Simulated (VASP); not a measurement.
# YEr (Pm-3m) in VASP: single point with PBE

Aim: the single point of YEr with PBE.

Everything below comes from runs of VASP 6.6.1. Logs are shortened: lines on timing, memory, paths and dates and some standing lists are left out, and cuts for length are marked.

**1. The cell of the first run**

It takes space group Pm-3m (No. 221, cubic). The conventional cell has a = 3.620 Å, b = 3.620 Å, c = 3.620 Å, α = 90.00°, β = 90.00°, γ = 90.00°. Er (site symmetry m-3m) has 8 Y at 3.14 Å and 6 Er at 3.62 Å within 4.1 Å. Within 4.1 Å of Y (site symmetry m-3m) lie 8 Er at 3.14 Å and 6 Y at 3.62 Å.

**2. Single point, PBE, collinear spin, ferromagnetic start**

The input, INCAR:

```
SYSTEM = YEr
PREC = Accurate
ENCUT = 600
EDIFF = 1E-6
ISMEAR = -1
SIGMA = 0.1
LREAL = .FALSE.
LASPH = .TRUE.
NELM = 200
ALGO = Normal
ISIF = 2
LWAVE = .FALSE.
LCHARG = .FALSE.
ISPIN = 2
MAGMOM = 3 0
LORBIT = 11
LMAXMIX = 6
GGA = PE
NBANDS = 28
GGA_COMPAT = .FALSE.
```

The input, KPOINTS:

```
Automatic mesh
0
G
  8 8 8
  0 0 0
```

The input, POSCAR:

```
YEr
1.0
    3.6200000000      0.0000000000      0.0000000000
    0.0000000000      3.6200000000      0.0000000000
    0.0000000000      0.0000000000      3.6200000000
Er Y
1 1
Direct
    0.0000000000      0.0000000000      0.0000000000
    0.5000000000      0.5000000000      0.5000000000
```

Potentials or basis: VASP PAW PBE potentials, release 64 (Er, Y_sv).

Command:

```
$ cat potpaw_PBE.64/Er/POTCAR potpaw_PBE.64/Y_sv/POTCAR > POTCAR
$ mpirun -np 1 vasp_std > vasp.out
```

OUTCAR:

```text
SYSTEM = YEr
   PREC = Accurate
   ENCUT = 600
   EDIFF = 1E-6
   ISMEAR = -1
   LREAL = .FALSE.
   LASPH = .TRUE.
   NELM = 200
   ISIF = 2
   ISPIN = 2
   LORBIT = 11
   GGA = PE

 ion  position               nearest neighbor table
   1  0.000  0.000  0.000-   2 3.14   2 3.14   2 3.14   2 3.14   2 3.14   2 3.14   2 3.14   2 3.14

   2  0.500  0.500  0.500-   1 3.14   1 3.14   1 3.14   1 3.14   1 3.14   1 3.14   1 3.14   1 3.14

  LATTYP: Found a simple cubic cell.
 ALAT       =     3.6200000000

  Lattice vectors:

 A1 = (   3.6200000000,   0.0000000000,   0.0000000000)
 A2 = (   0.0000000000,   3.6200000000,   0.0000000000)
 A3 = (   0.0000000000,   0.0000000000,   3.6200000000)

Analysis of symmetry for initial positions (statically):
=====================================================================
 Subroutine PRICEL returns:
 Original cell was already a primitive cell.

 Routine SETGRP: Setting up the symmetry group for a
 simple cubic supercell.

 Subroutine GETGRP returns: Found 48 space group operations
 (whereof 48 operations were pure point group operations)
 out of a pool of 48 trial point group operations.

The static configuration has the point symmetry O_h .

Analysis of symmetry for dynamics (positions and initial velocities):
=====================================================================
 Subroutine PRICEL returns:
 Original cell was already a primitive cell.

 Routine SETGRP: Setting up the symmetry group for a
 simple cubic supercell.

 Subroutine GETGRP returns: Found 48 space group operations
 (whereof 48 operations were pure point group operations)
 out of a pool of 48 trial point group operations.

The dynamic configuration has the point symmetry O_h .

Analysis of structural, dynamic, and magnetic symmetry:
=====================================================================
 Subroutine PRICEL returns:
 Original cell was already a primitive cell.

 Routine SETGRP: Setting up the symmetry group for a
 simple cubic supercell.

 Subroutine GETGRP returns: Found 48 space group operations
 (whereof 48 operations were pure point group operations)
 out of a pool of 48 trial point group operations.

The overall configuration has the point symmetry O_h .

 Subroutine INISYM returns: Found 48 space group operations
 (whereof 48 operations are pure point group operations),
 and found     1 'primitive' translations

[... 109 lines left out ...]
   ISMEAR =    -1;   SIGMA  =   0.10  broadening in eV -4-tet -1-fermi 0-gaus
   EFERMI_NEDOS =   21; number of points for ismear=-14 and -15
   IALGO  =     38    algorithm
   IMIX   =      4    mixing-type and parameters
     AMIX     =   0.40;   BMIX     =  1.00
     AMIX_MAG =   1.60;   BMIX_MAG =  1.00
  volume/ion in A,a.u.               =      23.72       160.06
  Fermi-wavevector in a.u.,A,eV,Ry     =   1.450566  2.741173 28.628597  2.104142
  Thomas-Fermi vector in A             =   2.568164
   LORBIT       =     11    0 simple, 1 ext, 2 COOP (PROOUT), +10 PAW based schemes
   GGA     = PE    functional components
   LHFCALC =     F    Hartree Fock is set to
   AEXX    =    0.0000 exact exchange contribution
   IVDW    =     0    specifies the selected vdW correction
   LEPSILON=     F    determine dielectric tensor
   LRPA    =     F    only Hartree local field effects (RPA)
 spin polarized calculation
  energy-cutoff  :      600.00
  volume of cell :       47.44
 maximum number of plane-waves:      1622
 NGX is ok and might be reduce to    30
   NGX = 15   NGY = 15   NGZ = 15

 number of electron      32.9999982 magnetization       2.3574808

 Free energy of the ion-electron system (eV)
  ---------------------------------------------------
  ext. energy  EPLUGINS =         0.00000000
  ---------------------------------------------------
  free energy    TOTEN  =       -10.53347244 eV

  energy without entropy =      -10.22656322  energy(sigma->0) =      -10.38001783

 E-fermi :   4.3556     XC(G=0): -11.1191

 val. band max:        4.3540469304   @ k =   0.1250   0.1250   0.0000
 cond. band min:       4.3595320232   @ k =   0.1250   0.0000   0.0000
 fundamental gap:      0.0054850929
 Fermi energy:         4.3556329885

 spin component 1

 k-point     1 :       0.0000    0.0000    0.0000
  band No.  band energies     occupation
      1     -44.7746      1.00000
      2     -37.8294      1.00000
      3     -18.9960      1.00000
      4     -18.9960      1.00000
      5     -18.9960      1.00000
      6     -17.5976      1.00000
[... 733 lines left out ...]
     27      13.1931      0.00000
     28      15.0402      0.00000

 [... further k-points ...]

 spin component 2

 k-point     1 :       0.0000    0.0000    0.0000
  band No.  band energies     occupation
      1     -43.7279      1.00000
      2     -37.8380      1.00000
      3     -18.4512      1.00000
      4     -18.4512      1.00000
      5     -18.4512      1.00000
      6     -17.4200      1.00000
[... 733 lines left out ...]
     27      13.4149      0.00000
     28      15.1024      0.00000

 [... further k-points ...]
[... 5 lines left out ...]
  --------------------------------------------------------------------------------------
  -------------------------------------------------------------------------------------
  Total        5.5464783      5.5464783      5.5464783      0.0000000     -0.0000000      0.0000000
  in kB      187.3277813    187.3277813    187.3277813      0.0000000     -0.0000000      0.0000000
  external PRESSURE =     187.3277813 kB  Pullay stress =       0.0000000 kB

 VOLUME and BASIS-vectors are now :
 -----------------------------------------------------------------------------
  energy-cutoff  :      600.00
  volume of cell :       47.44
      direct lattice vectors                 reciprocal lattice vectors
     3.620000000  0.000000000  0.000000000     0.276243094  0.000000000  0.000000000
     0.000000000  3.620000000  0.000000000     0.000000000  0.276243094  0.000000000
     0.000000000  0.000000000  3.620000000     0.000000000  0.000000000  0.276243094

 POSITION                                       TOTAL-FORCE (eV/Angst)
 -----------------------------------------------------------------------------------
      0.00000      0.00000      0.00000         0.000000      0.000000      0.000000
      1.81000      1.81000      1.81000         0.000000      0.000000      0.000000
 -----------------------------------------------------------------------------------
    total drift:                                0.000000     -0.000000     -0.000000

  FREE ENERGIE OF THE ION-ELECTRON SYSTEM (eV)
  ---------------------------------------------------
  free  energy   TOTEN  =       -10.5334724408 eV

  energy  without entropy=      -10.2265632167  energy(sigma->0) =      -10.38001783

 total charge

# of ion       s       p       d       f       tot
--------------------------------------------------
    1        2.160   5.764   0.572  11.327  19.823
    2        2.346   6.260   1.276   0.023   9.905
--------------------------------------------------
tot          4.506  12.024   1.848  11.349  29.728

 magnetization (x)

# of ion       s       p       d       f       tot
--------------------------------------------------
    1        0.005  -0.021   0.024   2.383   2.391
    2       -0.004   0.002  -0.021  -0.001  -0.024
--------------------------------------------------
tot          0.001  -0.018   0.004   2.381   2.367
```

Wall time 6.6 min (1 thread of Intel Xeon 8481C, shared host); peak memory 0.28 GiB.

What came out:

```
Free energy                                           : -10.5335 eV
Pressure                                              : 18.7 GPa
Net moment                                            : 2.36 μB per cell
Site moments                                          : Er +2.39; Y -0.02 μB
Valence electrons inside the program's atomic spheres : Er 19.82; Y 9.90
```

Levels at points of the mesh, in eV from the Fermi level:
Spin up:
| k point | band 15 | band 16 | band 17 | band 18 | band 19 | band 20 | band 21 | band 22 |
| --- | --- | --- | --- | --- | --- | --- | --- | --- |
| (0.00, 0.00, 0.00) | -2.18 | -1.87 | -1.87 | -1.87 | 2.25 | 2.25 | 2.25 | 5.06 |
| (0.50, 0.00, 0.00) | -1.84 | -1.84 | -1.83 | 0.29 | 0.41 | 2.36 | 2.36 | 2.82 |
| (0.50, 0.50, 0.00) | -1.86 | -1.86 | -1.79 | 0.04 | 0.04 | 2.30 | 2.30 | 4.91 |
| (0.50, 0.50, 0.50) | -1.81 | 0.06 | 0.06 | 0.06 | 0.36 | 0.36 | 0.36 | 5.69 |
Spin down:
```csv
k point,band 14,band 15,band 16,band 17,band 18,band 19
"(0.00, 0.00, 0.00)",-0.67,0.01,0.01,0.01,0.34,2.36
"(0.50, 0.00, 0.00)",-0.10,-0.04,-0.04,0.21,0.49,0.57
"(0.50, 0.50, 0.00)",-0.06,-0.06,0.08,0.12,0.12,0.32
"(0.50, 0.50, 0.50)",-0.15,0.23,0.24,0.24,0.24,0.45
```

Caveat: the magnetic or orbital state may not be the lowest; the cell stands under pressure; spin-orbit coupling is left out, which moves the levels of the heavy elements; semilocal functionals describe open f shells poorly, which spoils levels, moments and volumes.
